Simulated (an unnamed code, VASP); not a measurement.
# Cross-check of In3As3H4 (InAs wire along [110], 24 atoms a period, H-terminated) between VASP and the unnamed code, part 2 of 2

Aim: how closely do two programs agree when they are given the same cell, functional and k mesh? Of the first pair: The structure shown is the start of the unnamed-code relaxation below; VASP solves that cell, so the two are compared at the walk's first step.

VASP 6.6.1 and the unnamed code.

So far: Set-up; the unnamed code: relaxation, PBE; VASP: single point, PBE, start cell, pair 1.

## (4) Comparison

Known differences besides the potentials themselves: the data sets hold 352 valence electrons in the unnamed code (on its PAW soft_1 files) and 232 in VASP; the cutoff is 420 eV in the unnamed code and 400 eV in VASP (PREC = Accurate, projectors in real space). Total energies have different zeros and are not compared.

Forces on 10 of the 40 atoms, those with the largest forces and the largest differences (eV/Å; atoms numbered as in POSCAR):

```tsv
atom	unnamed code x, y, z	VASP x, y, z
H4	-0.046, 0.067, 0.643	-0.089, 0.068, 0.583
H11	0.030, -0.679, 0.000	0.071, -0.622, 0.000
In17	-0.757, -0.086, 0.000	-0.774, -0.085, 0.000
In20	0.753, 0.279, 0.000	0.764, 0.279, 0.000
In23	-0.238, -1.162, 0.000	-0.241, -1.160, 0.000
In24	-0.322, 1.188, 0.000	-0.330, 1.203, 0.000
In27	-0.230, 0.750, 0.000	-0.239, 0.763, 0.000
In28	-0.646, -0.359, 0.000	-0.653, -0.372, 0.000
As33	0.341, -0.039, 0.000	0.421, -0.053, 0.000
As38	0.028, -0.013, 0.000	-0.053, -0.015, 0.000
```

The forces differ by 25 meV/Å r.m.s., which is 8.2 % of the r.m.s. force of 0.303 eV/Å (both taken over all components).

## (5) the unnamed code: relaxation, PBE

This run makes the geometry at which the two programs are then compared. The cell compared in this pair holds 2090.24 Å³, against 2047.12 Å³ for the pair before.

The structure compared here is the end of the unnamed-code relaxation.

This is the run of step 2 again, met here at its other cell.

## (6) VASP: single point, PBE, cell relaxed in part, pair 2

The same cell, functional, mesh and smearing now go to VASP, with its own data sets.

Input file INCAR:

```
SYSTEM = In3As3H4
PREC = Accurate
ENCUT = 500
EDIFF = 1E-06
NELM = 120
ISMEAR = -1
SIGMA = 0.05
LREAL = Auto
ALGO = Normal
GGA = PE
NBANDS = 144
LORBIT = 11
LWAVE = .FALSE.
LCHARG = .FALSE.
ISIF = 2
LASPH = .TRUE.
GGA_COMPAT = .FALSE.
EFERMI = MIDGAP
KPAR = 4
```

Input file POSCAR:

```
In3As3H4
1.0
   22.6500000000      0.0000000000      0.0000000000
    0.0000000000     20.6490000000      0.0000000000
    0.0000000000      0.0000000000      4.4691933302
H In As
16 12 12
Direct
    0.1837444173      0.5423300336      0.0000000000
    0.4364970039      0.8138358168      0.0000000000
    0.7020005051      0.8185866410      0.0000000000
    0.2336603954      0.6532548287      0.2485500867
    0.7892424104      0.6593551866      0.3465025369
    0.2937929828      0.2589848230      0.5000000000
    0.2843444433      0.8375032231      0.5000000000
    0.5584968264      0.8385394655      0.5000000000
    0.5742077920      0.1824812958      0.5000000000
    0.8431178751      0.3927046707      0.5000000000
    0.8459794892      0.5034756028      0.5000000000
    0.7892424104      0.6593551866      0.6534974631
    0.2336603954      0.6532548287      0.7514499133
    0.1408471621      0.3998630848      0.0000000000
    0.4294289750      0.1549043471      0.0000000000
    0.7118036189      0.2916817909      0.0000000000
    0.1958790345      0.4584471875      0.0000000000
    0.4709932198      0.6522282550      0.0000000000
    0.4684210683      0.4410879920      0.0000000000
    0.7539871993      0.6633068484      0.0000000000
    0.7327348769      0.4558091588      0.0000000000
    0.3305368957      0.3332926425      0.5000000000
    0.3357167870      0.5348040798      0.5000000000
    0.3315553397      0.7712934649      0.5000000000
    0.6005652914      0.3417035234      0.5000000000
    0.6050504456      0.5542730719      0.5000000000
    0.6024698863      0.7690670401      0.5000000000
    0.4632713487      0.2305068289      0.0000000000
    0.4017594683      0.5479263053      0.0000000000
    0.3962758707      0.7546357823      0.0000000000
    0.6725572292      0.5630869747      0.0000000000
    0.6679620985      0.7546033317      0.0000000000
    0.2789019877      0.6532141875      0.5000000000
    0.2624711847      0.4379243656      0.5000000000
    0.5312443183      0.2394737329      0.5000000000
    0.5367365362      0.6596729207      0.5000000000
    0.5364609322      0.4481593695      0.5000000000
    0.8004525152      0.4495217653      0.5000000000
    0.3995186861      0.3377427797      0.0000000000
    0.6682820239      0.3481618199      0.0000000000
```

Input file KPOINTS:

```
Automatic mesh
0
Gamma
1 1 19
0 0 0
```

PAW data sets: H, In_d and As (PBE family, release 64).

Launch:

```console
mpirun -np 4 vasp_std
```

Numbers of over 12 decimals in the logs are rounded to 6 here.

Output:

```text
[... set-up lines as in an earlier step ...]
 entering main loop
       N       E                     dE             d eps       ncg     rms          rms(c)
DAV:   1     0.187176476742E+04    0.18718E+04   -0.89454E+04  3448   0.129E+03
DAV:   2     0.748737197069E+02   -0.17969E+04   -0.17547E+04  3320   0.322E+02
DAV:   3    -0.134420041622E+03   -0.20929E+03   -0.20793E+03  3408   0.153E+02
DAV:   4    -0.145910595333E+03   -0.11491E+02   -0.11455E+02  3416   0.374E+01
[...]
DAV:  31    -0.139219275286E+03   -0.11614E-05   -0.30275E-08  2120   0.510E-04    0.569E-04
DAV:  32    -0.139219276770E+03   -0.14843E-05   -0.69947E-08  2024   0.478E-04    0.300E-04
DAV:  33    -0.139219276840E+03   -0.70388E-07   -0.81737E-09  2016   0.303E-04
   1 F= -.13921928E+03 E0= -.13921686E+03  d E =-.482947E-02
```

Parts of OUTCAR (step 6):

```text
  Total        0.0572255      0.2744838      0.0077465     -0.0194880      0.0000000      0.0000000
  in kB        0.0438635      0.2103928      0.0059378     -0.0149376      0.0000000      0.0000000
  external PRESSURE =       0.0867314 kB  Pullay stress =       0.0000000 kB

 POSITION                                       TOTAL-FORCE (eV/Angst)
 -----------------------------------------------------------------------------------
      4.16181     11.19857      0.00000        -0.001159      0.001268      0.000000
      9.88666     16.80490      0.00000         0.044692      0.062031      0.000000
     15.90031     16.90300      0.00000         0.037312      0.067360      0.000000
      5.29241     13.48906      1.11082        -0.051780      0.000930     -0.058275
     17.87634     13.61503      1.54859        -0.006570      0.000890     -0.006310
      6.65441      5.34778      2.23460         0.005467      0.011314      0.000000
      6.44040     17.29360      2.23460         0.009915     -0.010933      0.000000
     12.64995     17.31500      2.23460         0.003827     -0.005641      0.000000
     13.00581      3.76806      2.23460         0.046771     -0.059961      0.000000
     19.09662      8.10896      2.23460         0.052734     -0.061873      0.000000
     19.16144     10.39627      2.23460         0.056424      0.058440      0.000000
     17.87634     13.61503      2.92061        -0.006570      0.000890      0.006310
      5.29241     13.48906      3.35837        -0.051780      0.000930      0.058275
      3.19019      8.25677      0.00000        -0.006686     -0.005770      0.000000
[...]
-----------------------------------------------------------------------------------
    total drift:                               -0.021479     -0.008417     -0.000002

  FREE ENERGIE OF THE ION-ELECTRON SYSTEM (eV)
  ---------------------------------------------------
  free  energy   TOTEN  =      -139.2192768404 eV

  energy  without entropy=     -139.2144473731  energy(sigma->0) =     -139.21686211

[... 1 part as in an earlier step ...]

[... 2 further parts left out ...]
[key lines of the parts left out:]
E-fermi :  -1.1507
```

## (7) Side by side

What differs besides the data sets and the points named for the pairs above, as far as they apply: the data sets hold 352 valence electrons in the unnamed code (on its PAW soft_1 files) and 232 in VASP; the cutoff is 420 eV in the unnamed code and 500 eV in VASP (PREC = Accurate, projectors in real space); the unnamed code's pressure holds a Pulay correction, VASP's none. Total energies have different zeros and are not compared.

Compared:

```tsv
quantity	unnamed code	VASP	difference
pressure (GPa)	0.00	0.01	-0.01
gap on the k mesh (eV)	0.206	0.200	+0.007
```

Forces on 7 of the 40 atoms, those with the largest forces and the largest differences (eV/Å; atoms numbered as in POSCAR):

```tsv
atom	unnamed code x, y, z	VASP x, y, z
H4	0.002, 0.001, 0.000	-0.052, 0.001, -0.058
H10	0.000, -0.001, 0.000	0.053, -0.062, 0.000
H11	0.000, 0.000, 0.000	0.056, 0.058, 0.000
H13	0.002, 0.001, 0.000	-0.052, 0.001, 0.058
H16	-0.001, -0.001, 0.000	0.050, -0.061, 0.000
As33	-0.002, 0.000, 0.000	0.105, -0.002, 0.000
As38	0.000, 0.001, 0.000	-0.099, 0.005, 0.000
```

The forces differ by 29 meV/Å r.m.s., where the r.m.s. force is 0.003 eV/Å in the unnamed code and 0.028 eV/Å in VASP: the atoms lie near their places of rest in the unnamed code, so a percentage would say little (all taken over all components). A gap on the mesh is an upper bound, since the band edges may lie between its points.

## (8) What came out

* r.m.s. force difference (single point, PBE, start cell, pair 1): 8.2 % of the r.m.s. force
* r.m.s. force difference (single point, PBE, cell relaxed in part, pair 2): 29 meV/Å

In words: The r.m.s. force difference is 8.2 % of the r.m.s. force (single point, PBE, start cell, pair 1), beyond the 3 % picked in this series as the mark of a large difference. The data sets hold unlike numbers of valence electrons (352 in the unnamed code and 232 in VASP), so part of the differences may come from the potentials. What causes the difference of the single point, PBE, start cell, pair 1 pair stays open here. What causes the difference of the single point, PBE, cell relaxed in part, pair 2 pair stays open here. Such differences can come from data sets, numerical settings and the points named under the comparisons, not from the functional's error against experiment.

[Lines on the potential files, build, host, timing and source positions are cut from VASP's logs without a mark.]

[Logs are printed without paths, hosts, clocks, repeated set-up lines and the standing remarks that a program may print on its own settings, such as how far it seeks lower states.]

[Hosts, paths, dates, database ids (printed as entryN), source tags and the programs' standing remarks are cut or masked in the printed files.]

[VASP runs that did not converge can be left out without a line of their own.]
